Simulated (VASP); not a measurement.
```
CELL_PARAMETERS angstrom
      2.14949     1.24101     6.78029
     -2.14949     1.24101     6.78029
      0.00000    -2.48201     6.78029
ATOMIC_POSITIONS crystal
  Te 0.24488 0.24488 0.24488
  Te 0.75512 0.75512 0.75512
  Ag 0.50000 0.50000 0.50000
  Sb 0.00000 0.00000 0.00000
```

These are PBE GGA with D3 dispersion (Becke-Johnson damping), VASP's PBE PAW potentials (set 64) (plane waves; VASP) values and carry that method's errors. Run with 400 eV cut-off, Gaussian smearing of 0.050 eV, potentials Te Ag Sb.

Unless said otherwise, spin-orbit coupling is left out, though it shifts the bands of the heavy elements here.

What does the run give for the band gap (along the path) with the smallest direct gap where there is one?

| Item | Result |
|---|---|
| band gap (along the path) | none (metal, semimetal or under 0.01 eV) |

The structure comes from a measured AgSbTe2 entry (R-3m) of the Crystallography Open Database, whose conditions weren't checked. It was relaxed first.
